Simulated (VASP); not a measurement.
A 71-atom supercell of GaN (wurtzite) holds N vacancy in charge state +0. Its atoms are relaxed in PBE for each of two spin states, and the energy of each is then computed at that fixed geometry, with the total moment held at 1 and at 3 μB. Energies computed with HSE06 screened hybrid, VASP's PBE PAW potentials (set 64) (plane waves; VASP 6.6.1). Settings: PREC = Normal, LREAL = Auto, ISYM = 0, EDIFF = 1E-5, 400 eV cut-off, 1×1×1 Γ-centred mesh, Gaussian smearing of 0.050 eV, potentials Ga N.

The supercell is sampled at Γ alone, which is coarse: total energies, pressure and levels can be off, energies of defects by several tenths of an eV.

### Question
Which spin state lies lower, and by how much?

### Answer
The state with 1 μB lies lower, by 3.31 eV.

The cell is a supercell with a defect, built from GaN (wurtzite). The cell's shape and the atoms' positions come from PBE, not from HSE06.
